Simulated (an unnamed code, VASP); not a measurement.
## InSb (buckled honeycomb sheet of InSb) in two plane-wave programs

Aim: how closely do two programs agree when they are given the same cell, functional and k mesh? Of the first pair: The structure shown is the start of the unnamed-code relaxation below; VASP solves that cell, so the two are compared at the walk's first step.

Calculated with the unnamed code; plane waves, with VASP 6.6.1 beside it; PBE.

## (1) The starting structure

The cell holds 2 atoms: 1 In and 1 Sb. Cell: a = 4.755 Å, b = 4.755 Å, c = 13.600 Å, α = 90.0°, β = 90.0°, γ = 120.0°. As first built, before any earlier steps moved the atoms or strained the cell (in the runner's words): own sheet built from covalent radii; start for a relaxation. Vacuum lies along c.

## (2) the unnamed code: relaxation, PBE

The unnamed code runs on its default PAW (the set named soft_2) files.

The two programs are compared at the cell with which this relaxation starts, whose forces are those of its first step.

The input, input.yaml:

```yaml
crystal:
  lattice:
    - [4.754819, 0.0, 0.0]
    - [-2.377409, 4.117794, 0.0]
    - [0.0, 0.0, 13.6]
  atoms:
    - { symbol: In, position: [0.33333333, 0.66666667, 0.52205882] }
    - { symbol: Sb, position: [0.66666667, 0.33333333, 0.47794118] }
kpoints:
  mp_grid: { grid: [4, 4, 1] }
scf:
  occupations: { method: fermi_dirac, width: 0.05 }
  max_iter: 100
hamiltonian:
  xc: pbe
relax:
  adjacent_minimum: "off"
  f_tol: 0.05
  max_steps: 40
  cell: { fix: [c, alpha, beta] }
```

On the command line:

```
$ dft run input.yaml --threads 4 --pin off --max-ram 10240MiB --backend cpu --events-out ev --progress --plain --runs-dir out
```

Numbers of over 12 decimals in the logs are rounded to 6 here.

What it wrote:

```text
Engine: dft, x86_64-unknown-linux-gnu
Pseudopotentials: kind: paw
Pseudopotential: In, paw, valence charge 13, recommended cutoff 420 eV (normal), In.paw
Pseudopotential: Sb, paw, valence charge 15, recommended cutoff 420 eV (normal), Sb.paw
Functional definition: PBE
  parameter kappa = 0.804
  parameter beta = 0.066725
  exchange = pbe_x(kappa = kappa, mu = beta*pi^2/3)
  correlation = pbe_c(beta = beta)
Crystal: 2 atoms, lattice volume = 266.279 Å³
Basis set: ecut = 420 eV, 5115 PW (Γ), exchange–correlation on 64×64×192 points (8 copies of the dense FFT grid, shifted against one another)
Bands: 18, of which v1, the nominal top of the filled ones, is band 14 counted from 1 (13 counted from 0)
Symmetry: 6 space group operations
Space group: P3m1 (ITA 156), of the structure as read, at distance tolerance 6.4e-5 Å
k-points: 4 of 16 (time reversal used)
Non-local potential: In, projectors of the file, l = 0: 2, l = 1: 2, l = 2: 2, l = 3: 2
Non-local potential: Sb, projectors of the file, l = 0: 2, l = 1: 2, l = 2: 2, l = 3: 2
PAW form: soft (Blöchl's): semilocal exchange-correlation on the pseudo side does not see the compensation charge
PAW one-centre angular grid: In, 590 points (default); XC on 64 Gauss nodes
PAW one-centre angular grid: Sb, 590 points (default); XC on 64 Gauss nodes
Initial density: superposition of atomic densities (neutral atoms: chi_scale 0, normalization atom), corrected by the library's trained network
Initial wavefunctions: pseudopotential atomic-orbital guess
Functional: x = pbe(κ = 0.804, μ = 0.219515), c = pbe(β = 0.066725)
SCF iter   1: F=—  HF=-12081.725990 eV  |F-HF|=—  |Δ(HF+E_count)|=         —  Δρ=9.96e-4  dr2=8.83e-3  ethr=1.77e-3  ⟨swp⟩=7.0  Hψ=419  notcnv=0
preconditioner: auto → Resta (q_TF=auto, 1.874 Å⁻¹)  ε∞=1.5  [insulator: Δε(μ)=0.393 eV  Ē_g=13.157 eV  σ=0.050 eV  W_gap=0.95  n_scr=38 (ndim 8)  ℏωp=9.7 eV  f_vac=0.660  D(μ)=0.21/eV (n_scr^D=0)  ε∞_Penn≈1.5  vacuum switching on, ρ_ref=1.3e-2 e/Å³]
SCF iter   2: F=—  HF=-12081.725900 eV  |F-HF|=—  |Δ(HF+E_count)|=   8.96e-5  Δρ=6.08e-4  dr2=2.13e-3  ethr=3.15e-5  ⟨swp⟩=2.0  Hψ=156  notcnv=0
SCF iter   3: F=—  HF=-12081.726460 eV  |F-HF|=—  |Δ(HF+E_count)|=   5.59e-4  Δρ=2.78e-4  dr2=4.32e-4  ethr=7.59e-6  ⟨swp⟩=3.0  Hψ=132  notcnv=0
SCF iter   4: F=—  HF=-12081.727235 eV  |F-HF|=—  |Δ(HF+E_count)|=   7.75e-4  Δρ=1.55e-4  dr2=8.03e-5  ethr=1.54e-6  ⟨swp⟩=2.2  Hψ=123  notcnv=0
SCF iter   5: F=—  HF=-12081.727365 eV  |F-HF|=—  |Δ(HF+E_count)|=   1.29e-4  Δρ=7.20e-5  dr2=1.18e-5  ethr=2.87e-7  ⟨swp⟩=2.2  Hψ=106  notcnv=0
SCF iter   6: F=—  HF=-12081.727372 eV  |F-HF|=—  |Δ(HF+E_count)|=   7.58e-6  Δρ=4.06e-5  dr2=3.78e-6  ethr=4.20e-8  ⟨swp⟩=2.0  Hψ=128  notcnv=0
SCF iter   7: F=—  HF=-12081.727370 eV  |F-HF|=—  |Δ(HF+E_count)|=   1.89e-6  Δρ=9.66e-6  dr2=1.86e-7  ethr=1.35e-8  ⟨swp⟩=2.0  Hψ=128  notcnv=0
SCF iter   8: F=-12081.727370 eV  HF=-12081.727370 eV  |F-HF|=5.05e-9  |Δ(HF+E_count)|=   2.41e-7  Δρ=1.36e-6  dr2=4.11e-9  ethr=3.57e-10  ⟨swp⟩=5.0  Hψ=266  notcnv=0
SCF 1 converged in 8 iterations: F = -12081.727370 eV  dr2 = 4.11e-9
  greatest PAW one-centre occupation: 0.995 electrons in one spin orbital (limit 2), on the Sb atom at site 1 (counted from 0), in its partial waves of l = 2
relax step   1: F+E_penalty+E_count = -12081.72737046 eV  Δ(F+E_penalty+E_count) = +0.000e0 eV  max|allowed force component| = 2.832e-1 eV/Å  Δτ_max = 0.0000 Å  P = -0.106 GPa  Ω = 266.279 Å³  fix = [c, alpha, beta]  reactions: c +0.101 GPa  (8 SCF iters, dr2 threshold 1.00e-7 eV, accepted)
[...]
relax step   2: F+E_penalty+E_count = -12081.73416523 eV  Δ(F+E_penalty+E_count) = -6.795e-3 eV  max|allowed force component| = 3.806e-1 eV/Å  Δτ_max = 0.1581 Å  P = -0.259 GPa  Ω = 258.909 Å³  energy of the carried Pulay correction = +3.839e-4 eV  fix = [c, alpha, beta]  reactions: c -0.218 GPa  (7 SCF iters, dr2 threshold 2.00e-7 eV, accepted)
[...]
relax step   3: F+E_penalty+E_count = -12081.75950662 eV  Δ(F+E_penalty+E_count) = -2.534e-2 eV  max|allowed force component| = 3.895e-2 eV/Å  Δτ_max = 0.0814 Å  P = -0.042 GPa  Ω = 260.056 Å³  energy of the carried Pulay correction = +3.234e-4 eV  fix = [c, alpha, beta]  reactions: c +0.016 GPa  (6 SCF iters, dr2 threshold 2.00e-7 eV, accepted)
[...]
relax step   4: F+E_penalty+E_count = -12081.76036478 eV  Δ(F+E_penalty+E_count) = -8.582e-4 eV  max|allowed force component| = 3.487e-3 eV/Å  Δτ_max = 0.0100 Å  P = -0.021 GPa  Ω = 258.891 Å³  energy of the carried Pulay correction = +3.849e-4 eV  fix = [c, alpha, beta]  reactions: c -0.000 GPa  (6 SCF iters, dr2 threshold 1.26e-8 eV, accepted)
[...]
relax step   5: F+E_penalty+E_count = -12081.75995345 eV  Δ(F+E_penalty+E_count) = +4.113e-4 eV  max|allowed force component| = 3.585e-3 eV/Å  Δτ_max = 0.0000 Å  P = -0.021 GPa  Ω = 258.891 Å³  fix = [c, alpha, beta]  reactions: c +0.000 GPa  stress off target by 3.09e-2 GPa on what of the cell is left free  SCF on the basis re-selected at this cell (its energy is not comparable with the rows above)  (6 SCF iters)
basis re-selected at this cell: Δ(F+E_penalty+E_count) = +4.113e-4 eV, ΔP = +0.000 GPa vs the last step (what re-selecting the basis moved, of the pressure what is left beyond the Pulay correction that the steps carried, after the strain that the cell walked since its last selection, with what the two solves' SCF thresholds leave and, on support functions, any second-order correction that the steps lacked; it is no m [...]
SCF converged after 6 iterations
Free energy (F): -12081.759953 eV
Harris-Foulkes:  -12081.759953 eV  (|F-HF|=3.64e-12)
Internal energy: -12081.759773 eV  (E = F + TS)
E sigma→0 (E₀):  -12081.759863 eV
Entropy (-TS):   -0.000181 eV (-0.090 meV/atom)
Fermi energy:    -1.353124 eV
--- Per-component energies (eV) ---
  E_band       = -496.574934
  E_kinetic    = 447.813178
  E_local      = -8890.127820  (includes V_loc(G=0)·N_el)
  E_nonlocal   = 729.069510
  E_hartree    = 4103.663956
  E_xc         = -352.373733
  E_vxc        = -193.494468  (∫ρ·V_xc dr)
  E_paw        = -8729.698281  (= ΣΔE_a)
  E_vpaw       = -797.163222  (= ΣTr[D̂ρ^β])
  E_aug_tail   = 0.000024  (compensation charges beyond the density's cutoff)
  E_ewald      = 609.893393
  E_smearing   = -0.000181  (= −TS)
  E_closure    = 0.000000  (closes the sum)
  Σ components = -12081.759953   (vs F -12081.759953, Δ=0.00e0)
--- Forces (eV/Å), atoms counted from 1 ---
  atom   1  In     0.00000000    -0.00000000     0.00358454
  atom   2  Sb     0.00000000     0.00000000    -0.00358555
  max |Σ_I F_I| component: 1.00e-6 eV/Å
--- Stress (GPa, compression-positive) ---
       -0.030903      -0.000000       0.000000
       -0.000000      -0.030903      -0.000000
        0.000000      -0.000000       0.000075
  P = ⅓ Tr σ = -0.0206 GPa (-0.206 kbar)
--- Relaxed structure (4 steps of the walk, 4 accepted, 1 SCFs on fresh bases) ---
  F+E_penalty+E_count = -12081.75995345 eV   max|allowed force component| = 3.585e-3 eV/Å   (the final SCF, on the basis selected at the relaxed cell)
  cell:  # Å, volume = 258.8906 Å³
    - [4.688386, -2.8464182791824793e-7, 0]
    - [-2.344193, 4.060261, 0]
    - [0, 0, 13.6]
  atoms:
    - { symbol: In, position: [0.333333, 0.666667, 0.528432] }
    - { symbol: Sb, position: [0.666667, 0.333333, 0.471568] }
```

Run time: 30 s. Hardware: 4 threads of Intel Xeon at 2.50GHz (Skylake/Cascade Lake), shared host; peak memory 0.49 GiB.

## (3) VASP: single point, PBE, start cell, pair 1

The same cell, functional, mesh and smearing now go to VASP, with its own data sets.

Lines of VASP's logs that name or quote its potential files are left out.

The input, INCAR:

```
SYSTEM = InSb
PREC = Accurate
ENCUT = 400
EDIFF = 1E-06
NELM = 120
ISMEAR = -1
SIGMA = 0.05
LREAL = .FALSE.
ALGO = Normal
GGA = PE
NBANDS = 15
LORBIT = 11
LWAVE = .FALSE.
LCHARG = .FALSE.
ISIF = 2
LASPH = .TRUE.
GGA_COMPAT = .FALSE.
EFERMI = MIDGAP
```

The input, POSCAR:

```
InSb
1.0
    4.7548190000      0.0000000000      0.0000000000
   -2.3774090000      4.1177940000      0.0000000000
    0.0000000000      0.0000000000     13.6000000000
In Sb
1 1
Direct
    0.3333332632      0.6666666667      0.5220588235
    0.6666667368      0.3333333333      0.4779411765
```

The input, KPOINTS:

```
Automatic mesh
0
Gamma
4 4 1
0 0 0
```

Potentials, in the order of the species: In_d and Sb (PBE family, release 64).

On the command line:

```
$ mpirun -np 1 vasp_std
```

What it wrote:

```text
[banner, memory and clock lines left out]
running    1 mpi-ranks, on    1 nodes
 distrk:  each k-point on    1 cores,    1 groups
 distr:  one band on    1 cores,    1 groups

 POSCAR found type information on POSCAR InSb
 POSCAR found :  2 types and       2 ions
 LDA part: xc-table for (Slater+PW92), standard interpolation
 POSCAR, INCAR and KPOINTS ok, starting setup
 FFT: planning ... GRIDC
 FFT: planning ... GRID_SOFT
 FFT: planning ... GRID
 WAVECAR not read
 entering main loop
       N       E                     dE             d eps       ncg     rms          rms(c)
DAV:   1     0.927418253756E+02    0.92742E+02   -0.62342E+03   136   0.726E+02
DAV:   2     0.216564756933E+00   -0.92525E+02   -0.91209E+02   162   0.206E+02
DAV:   3    -0.612037333994E+01   -0.63369E+01   -0.63252E+01   148   0.661E+01
DAV:   4    -0.630297874027E+01   -0.18261E+00   -0.18259E+00   164   0.155E+01
DAV:   5    -0.630841406847E+01   -0.54353E-02   -0.54353E-02   188   0.169E+00    0.370E+00
DAV:   6    -0.611692368247E+01    0.19149E+00   -0.39758E-01   164   0.662E+00    0.202E+00
DAV:   7    -0.609133272562E+01    0.25591E-01   -0.14817E-01   148   0.246E+00    0.601E-01
DAV:   8    -0.608889474616E+01    0.24380E-02   -0.17913E-02   155   0.130E+00    0.301E-01
DAV:   9    -0.608858153548E+01    0.31321E-03   -0.24084E-03   156   0.368E-01    0.127E-01
DAV:  10    -0.608843061691E+01    0.15092E-03   -0.22908E-04   179   0.111E-01    0.623E-02
DAV:  11    -0.608810765758E+01    0.32296E-03   -0.45650E-04   155   0.105E-01    0.689E-02
DAV:  12    -0.608816402462E+01   -0.56367E-04   -0.11098E-05   134   0.243E-02    0.429E-02
DAV:  13    -0.608825654770E+01   -0.92523E-04   -0.15174E-04   134   0.567E-02    0.141E-02
DAV:  14    -0.608838398956E+01   -0.12744E-03   -0.17148E-05   148   0.235E-02    0.166E-02
DAV:  15    -0.608857757611E+01   -0.19359E-03   -0.10830E-05   155   0.195E-02    0.700E-03
DAV:  16    -0.608863004192E+01   -0.52466E-04   -0.17488E-06   132   0.589E-03    0.751E-03
DAV:  17    -0.608868036375E+01   -0.50322E-04   -0.24890E-06   139   0.795E-03    0.625E-03
DAV:  18    -0.608868461561E+01   -0.42519E-05   -0.17242E-07   116   0.339E-03    0.340E-03
DAV:  19    -0.608868805353E+01   -0.34379E-05   -0.24785E-07   116   0.233E-03    0.628E-04
DAV:  20    -0.608868862857E+01   -0.57504E-06   -0.61661E-08   116   0.112E-03
   1 F= -.60886886E+01 E0= -.60870611E+01  d E =-.325514E-02
```

Hardware: 1 MPI rank of Intel Xeon Platinum 8488C (Sapphire Rapids), shared host.

From OUTCAR (step 3):

```text
ion  position               nearest neighbor table
   1  0.333  0.667  0.522-   2 2.81   2 2.81   2 2.81
   2  0.667  0.333  0.478-   1 2.81   1 2.81   1 2.81

  LATTYP: Found a hexagonal cell.
 ALAT       =     4.7548190000
 C/A-ratio  =     2.8602560897

 Subroutine GETGRP returns: Found  6 space group operations
 (whereof  6 operations were pure point group operations)

The static configuration has the point symmetry C_3v.

 Found      4 irreducible k-points:

   k-points           NKPTS =      4   k-points in BZ     NKDIM =      4   number of bands    NBANDS=     15

   dimension x,y,z NGX =    32 NGY =   32 NGZ =   90
   dimension x,y,z NGXF=    64 NGYF=   64 NGZF=  180

   ENCUT  =  400.0 eV  29.40 Ry    5.42 a.u.   7.75  7.75 22.18*2*pi/ulx,y,z

   NELECT =      18.0000    total number of electrons

 k-points in reciprocal lattice and weights: Automatic mesh
   0.00000000  0.00000000  0.00000000       0.062
   0.25000000 -0.00000000  0.00000000       0.375
   0.50000000 -0.00000000  0.00000000       0.188
   0.25000000  0.25000000  0.00000000       0.375

 average (electrostatic) potential at core
       1-103.4517       2 -94.2128

 E-fermi :  -2.4157

 k-point     1 :       0.0000    0.0000    0.0000
  band No.  band energies     occupation
    ...
      5     -16.6001      2.00000
      6     -11.6393      2.00000
      7      -4.4355      2.00000
      8      -2.6478      1.98091
      9      -2.6478      1.98091
     10      -2.2700      0.10303
     11       0.7851      0.00000
     12       1.5095      0.00000
     13       1.5095      0.00000
     14       2.3258      0.00000
    ...

 k-point     2 :       0.2500   -0.0000    0.0000
  band No.  band energies     occupation
    ...
      5     -16.5894      2.00000
      6     -11.2396      2.00000
      7      -5.9536      2.00000
      8      -3.3750      2.00000
      9      -3.2795      2.00000
     10      -0.7075      0.00000
     11       0.5623      0.00000
     12       1.9284      0.00000
     13       2.6103      0.00000
     14       2.9701      0.00000
    ...

 k-point     3 :       0.5000   -0.0000    0.0000
  band No.  band energies     occupation
    ...
      5     -16.5778      2.00000
      6     -10.6439      2.00000
      7      -7.4310      2.00000
      8      -3.7361      2.00000
      9      -2.7556      1.99777
     10      -1.0560      0.00000
     11      -0.2544      0.00000
     12       3.0566      0.00000
     13       3.6194      0.00000
     14       4.0805      0.00000
    ...

  Total       -0.3639621     -0.3639621      0.1478986     -0.0000000      0.0000000      0.0000000
  in kB       -2.1899252     -2.1899251      0.8898916     -0.0000003      0.0000000      0.0000000
  external PRESSURE =      -1.1633196 kB  Pullay stress =       0.0000000 kB

  energy-cutoff  :      400.00
  volume of cell :      266.28
      direct lattice vectors                 reciprocal lattice vectors
     4.754819000  0.000000000  0.000000000     0.210312948  0.121424213  0.000000000
    -2.377409000  4.117794000  0.000000000     0.000000000  0.242848477  0.000000000
     0.000000000  0.000000000 13.600000000     0.000000000  0.000000000  0.073529412

 POSITION                                       TOTAL-FORCE (eV/Angst)
 -----------------------------------------------------------------------------------
     -0.00000      2.74520      7.10000         0.000000      0.000000      0.279945
      2.37741      1.37260      6.50000        -0.000000      0.000000     -0.279945
 -----------------------------------------------------------------------------------
    total drift:                                0.000107     -0.000001     -0.000070

  FREE ENERGIE OF THE ION-ELECTRON SYSTEM (eV)
  ---------------------------------------------------
  free  energy   TOTEN  =        -6.0886886286 eV

  energy  without entropy=       -6.0854334930  energy(sigma->0) =       -6.08706106

 total charge
# of ion       s       p       d       tot
------------------------------------------
    1        0.919   0.591   9.852  11.361
    2        1.156   1.272   0.014   2.442
--------------------------------------------------
tot          2.075   1.863   9.866  13.804

[... 1 further part left out ...]
```

## (4) Side by side

Known differences besides the potentials themselves: the data sets hold 28 valence electrons in the unnamed code (on its default PAW (the set named soft_2) files) and 18 in VASP; the cutoff is 420 eV in the unnamed code and 400 eV in VASP. Total energies have different zeros and are not compared.

Forces (eV/Å; atoms numbered as in POSCAR):

```
atom       unnamed x, y, z          VASP x, y, z
 In1   0.000, 0.000, 0.283   0.000, 0.000, 0.280
 Sb2  0.000, 0.000, -0.283  0.000, 0.000, -0.280
```

The forces differ by 1.9 meV/Å r.m.s., which is 1.2 % of the r.m.s. force of 0.162 eV/Å (both taken over all components). Where the cell holds vacuum, a pressure given here is an average over it and none of the material.

## (5) the unnamed code: relaxation, PBE

This run makes the geometry at which the two programs are then compared.

The structure compared here is the end of the unnamed-code relaxation.

This is the run of step 2 again, met here at its other cell.

## (6) VASP: single point, PBE, cell relaxed in part, pair 2

The same cell, functional, mesh and smearing now go to VASP, with its own data sets.

INCAR, as its differences from that of step 3:

```diff
@@ -2,3 +2,3 @@
 PREC = Accurate
-ENCUT = 400
+ENCUT = 500
 EDIFF = 1E-06
```

The input, POSCAR:

```
InSb
1.0
    4.6883856674     -0.0000002846      0.0000000000
   -2.3441925872      4.0602612330      0.0000000000
    0.0000000000      0.0000000000     13.6000000000
In Sb
1 1
Direct
    0.3333333333      0.6666666667      0.5284322746
    0.6666666667      0.3333333333      0.4715677254
```

KPOINTS is that of step 3.

On the command line:

```
$ mpirun -np 1 vasp_std
```

What it wrote:

```text
[... set-up lines as in an earlier step ...]
 entering main loop
       N       E                     dE             d eps       ncg     rms          rms(c)
DAV:   1     0.112514763591E+03    0.11251E+03   -0.66074E+03   120   0.860E+02
DAV:   2     0.151870084849E+01   -0.11100E+03   -0.10937E+03   155   0.221E+02
DAV:   3    -0.611503092962E+01   -0.76337E+01   -0.76239E+01   162   0.727E+01
DAV:   4    -0.634277296010E+01   -0.22774E+00   -0.22773E+00   164   0.178E+01
[...]
DAV:  19    -0.612159235210E+01   -0.29877E-05   -0.16273E-07   116   0.184E-03    0.120E-03
DAV:  20    -0.612159422637E+01   -0.18743E-05   -0.18106E-07   109   0.213E-03    0.467E-04
DAV:  21    -0.612159451083E+01   -0.28446E-06   -0.22695E-08   123   0.871E-04
   1 F= -.61215945E+01 E0= -.61214894E+01  d E =-.210174E-03
```

From OUTCAR (step 6):

```text
  Total       -0.0590856     -0.0590856     -0.0085959     -0.0000000     -0.0000000     -0.0000000
  in kB       -0.3656589     -0.3656589     -0.0531966     -0.0000000     -0.0000000     -0.0000000
  external PRESSURE =      -0.2615048 kB  Pullay stress =       0.0000000 kB

 POSITION                                       TOTAL-FORCE (eV/Angst)
 -----------------------------------------------------------------------------------
      0.00000      2.70684      7.18668        -0.000000      0.000000      0.006219
      2.34419      1.35342      6.41332         0.000000     -0.000000     -0.006219
 -----------------------------------------------------------------------------------
    total drift:                               -0.000000     -0.000000     -0.001344

  FREE ENERGIE OF THE ION-ELECTRON SYSTEM (eV)
  ---------------------------------------------------
  free  energy   TOTEN  =        -6.1215945108 eV

  energy  without entropy=       -6.1213843372  energy(sigma->0) =       -6.12148942

[... 1 part as in an earlier step ...]

[... 2 further parts left out ...]
[key lines of the parts left out:]
E-fermi :  -1.9665
```

(Continued in part 2 of 2.)

[Lines on the potential files, build, host, timing and source positions are cut from VASP's logs without a mark.]

[Logs are printed without paths, hosts, clocks, repeated set-up lines and the standing remarks that a program may print on its own settings, such as how far it seeks lower states.]

[Hosts, paths, dates, database ids (printed as entryN), source tags and the programs' standing remarks are cut or masked in the printed files.]

[VASP runs that did not converge can be left out without a line of their own.]
